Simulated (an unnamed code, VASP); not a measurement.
# Cross-check of GaN between VASP and the unnamed code, part 2 of 2

Wanted: the spread between two codes on one cell, functional and k mesh. The structure shown is the end of the unnamed-code relaxation below.

VASP 6.6.1 and the unnamed code.

So far. Step 3 (VASP: single point, PBEsol, pair 1): The run ends at a pressure of -3.87 GPa.

**6. VASP: single point, PBEsol, pair 2 (continued)**

Level of this step: PBEsol; plane waves and PAW (Ga_d, N) (VASP).

Numbers of over 12 decimals in the logs are rounded to 6 here.

Parts of OUTCAR (step 6):

```text
  Total        1.1475756      1.1475756      1.1475756      0.0000000      0.0000000      0.0000000
  in kB      101.7804125    101.7804125    101.7804125      0.0000000      0.0000000      0.0000000
  external PRESSURE =     101.7804125 kB  Pullay stress =       0.0000000 kB

 POSITION                                       TOTAL-FORCE (eV/Angst)
 -----------------------------------------------------------------------------------
      0.00000      0.00000      0.00000         0.000000     -0.000000     -0.000000
      2.08257      2.08257      2.08257        -0.000000      0.000000      0.000000
 -----------------------------------------------------------------------------------
    total drift:                                0.000000     -0.000000     -0.000000

  FREE ENERGIE OF THE ION-ELECTRON SYSTEM (eV)
  ---------------------------------------------------
  free  energy   TOTEN  =       -12.2375143152 eV

  energy  without entropy=      -12.2375143152  energy(sigma->0) =      -12.23751432

[... 1 part as in an earlier step ...]

[... 2 further parts left out ...]
[key lines of the parts left out:]
E-fermi :   8.8114
```

The run ends at a pressure of 10.18 GPa.

**7. Comparison**

Compared:

| quantity | unnamed code | VASP | difference |
| --- | --- | --- | --- |
| pressure (GPa) | 9.99 | 10.18 | -0.19 |
| gap on the k mesh (eV) | 0.942 | 0.931 | +0.011 |

A gap on the mesh is an upper bound, since the band edges may lie between its points.

**8. The unnamed code: relaxation, PBEsol**

This run makes the geometry at which the two programs are then compared. The cell compared in this pair holds 16.96 Å³, against 18.06 Å³ for the pair before.

The structure compared here is the end of the unnamed-code relaxation.

Contents of input.yaml:

```yaml
crystal:
  lattice:
    - [0.0, 2.1100567765, 2.1100567765]
    - [2.1100567765, 0.0, 2.1100567765]
    - [2.1100567765, 2.1100567765, 0.0]
  atoms:
    - { symbol: Ga, position: [0.0, 0.0, 0.0] }
    - { symbol: "N", position: [0.5, 0.5, 0.5] }
kpoints:
  mp_grid: { grid: [11, 11, 11] }
scf:
  occupations: { method: fermi_dirac, width: 0.02 }
hamiltonian:
  xc: pbesol
  pseudopotentials: { kind: paw, paw: { folder: soft_1 }, xc_functional: pbe }
basis:
  ecutwfc: 600
output:
  forces: true
  stress: true
relax:
  f_tol: 0.005
  max_steps: 70
  cell: { stress_tol: 0.02, p_target: 30 }
```

On the command line:

```
> dft run input.yaml --threads 4 --pin off --max-ram 10240MiB --backend cpu --events-out ev --progress --plain --runs-dir out
```

Output:

```text
[...]
Crystal: 2 atoms, lattice volume = 18.789 Å³
Basis set: ecut = 600 eV, 609 PW (Γ), exchange–correlation on 48×48×48 points (8 copies of the dense FFT grid, shifted against one another)
Bands: 13, of which v1, the nominal top of the filled ones, is band 9 counted from 1 (8 counted from 0)
Symmetry: 48 space group operations
[...]
k-points: 56 of 1331
[...]
29.997302      -0.000000      -0.000000
        0.000000      29.997302       0.000000
       -0.000000       0.000000      29.997302
  P = ⅓ Tr σ = 29.9973 GPa (299.973 kbar)
--- Relaxed structure (4 steps of the walk, 4 accepted, 1 SCFs on fresh bases) ---
[...]
cell:  # Å, volume = 16.9603 Å³
    - [0, 2.039236, 2.039236]
    - [2.039236, 0, 2.039236]
    - [2.039236, 2.039236, 0]
  atoms:
    - { symbol: Ga, position: [0, 0, 0] }
    - { symbol: N, position: [0.5, 0.5, 0.5] }
[key lines of the parts left out:]
SCF converged after 9 iterations
Free energy (F): -4121.842321 eV
Fermi energy:    15.735136 eV
```

Together with a second run for the bands (not shown), it took 3.2 s on 4 threads of Arm Neoverse V1, shared host.

**9. VASP: single point, PBEsol, pair 3**

The same cell, functional, mesh and smearing now go to VASP, with its own data sets.

Contents of INCAR:

```
SYSTEM = GaN
PREC = Accurate
ENCUT = 600
EDIFF = 1E-06
NELM = 120
ISMEAR = -1
SIGMA = 0.02
LREAL = .FALSE.
ALGO = Normal
GGA = PS
NBANDS = 15
LORBIT = 11
LWAVE = .FALSE.
LCHARG = .FALSE.
ISIF = 2
LASPH = .TRUE.
GGA_COMPAT = .FALSE.
EFERMI = MIDGAP
```

Contents of POSCAR:

```
GaN
1.0
    0.0000000000      2.0392357337      2.0392357337
    2.0392357337      0.0000000000      2.0392357337
    2.0392357337      2.0392357337      0.0000000000
Ga N
1 1
Direct
    0.0000000000      0.0000000000      0.0000000000
    0.5000000000      0.5000000000      0.5000000000
```

Contents of KPOINTS:

```
Automatic mesh
0
Gamma
11 11 11
0 0 0
```

PAW data sets: Ga_d and N (PBE family, release 64).

On the command line:

```
> mpirun -np 1 vasp_std
```

Output:

```text
[... set-up lines as in an earlier step ...]
 entering main loop
       N       E                     dE             d eps       ncg     rms          rms(c)
DAV:   1     0.760033004266E+02    0.76003E+02   -0.10232E+04  1968   0.255E+03
DAV:   2    -0.928472134277E+01   -0.85288E+02   -0.78876E+02  1960   0.344E+02
DAV:   3    -0.138268082406E+02   -0.45421E+01   -0.45227E+01  1876   0.722E+01
DAV:   4    -0.138717566463E+02   -0.44948E-01   -0.44943E-01  2108   0.757E+00
[...]
DAV:  10    -0.120991423960E+02    0.74241E-04   -0.33702E-04  2003   0.257E-01    0.232E-02
DAV:  11    -0.120991401453E+02    0.22507E-05   -0.40222E-05  2133   0.939E-02    0.155E-02
DAV:  12    -0.120991409967E+02   -0.85143E-06   -0.70557E-07  1428   0.169E-02
   1 F= -.12099141E+02 E0= -.12099141E+02  d E =-.412860E-16
```

Parts of OUTCAR (step 9):

```text
  Total        3.2005136      3.2005136      3.2005136      0.0000000     -0.0000000     -0.0000000
  in kB      302.3416432    302.3416432    302.3416432      0.0000000     -0.0000000     -0.0000000
  external PRESSURE =     302.3416432 kB  Pullay stress =       0.0000000 kB

 POSITION                                       TOTAL-FORCE (eV/Angst)
 -----------------------------------------------------------------------------------
      0.00000      0.00000      0.00000         0.000000      0.000000      0.000000
      2.03924      2.03924      2.03924        -0.000000     -0.000000     -0.000000
 -----------------------------------------------------------------------------------
    total drift:                                0.000000     -0.000000     -0.000000

  FREE ENERGIE OF THE ION-ELECTRON SYSTEM (eV)
  ---------------------------------------------------
  free  energy   TOTEN  =       -12.0991409967 eV

  energy  without entropy=      -12.0991409967  energy(sigma->0) =      -12.09914100

[... 1 part as in an earlier step ...]

[... 2 further parts left out ...]
[key lines of the parts left out:]
E-fermi :   9.8735
```

The run ends at a pressure of 30.23 GPa.

**10. Differences**

Both answers:

```csv
quantity,unnamed code,VASP,difference
pressure (GPa),30.00,30.23,-0.24
gap on the k mesh (eV),1.362,1.351,+0.011
```

A gap on the mesh is an upper bound, since the band edges may lie between its points.

**11. Summary of results**

```json
{"difference in gap on the k mesh (single point, PBEsol, pair 1)": "0.011 eV", "difference in gap on the k mesh (single point, PBEsol, pair 2)": "0.011 eV", "difference in gap on the k mesh (single point, PBEsol, pair 3)": "0.011 eV"}
```

What this shows: The difference in gap on the k mesh is 0.011 eV (single point, PBEsol, pair 3), within the 0.08 eV picked in this series as the mark of a large difference. 1 further pair of this series is not shown here. How closely two codes agree says nothing of how well the functional describes the real material.

[Lines on the potential files, build, host, timing and source positions are cut from VASP's logs without a mark.]

[Logs are printed without paths, hosts, clocks, repeated set-up lines and the standing remarks that a program may print on its own settings, such as how far it seeks lower states.]

[Hosts, paths, dates, database ids (printed as entryN), source tags and the programs' standing remarks are cut or masked in the printed files.]

[VASP runs that did not converge can be left out without a line of their own.]
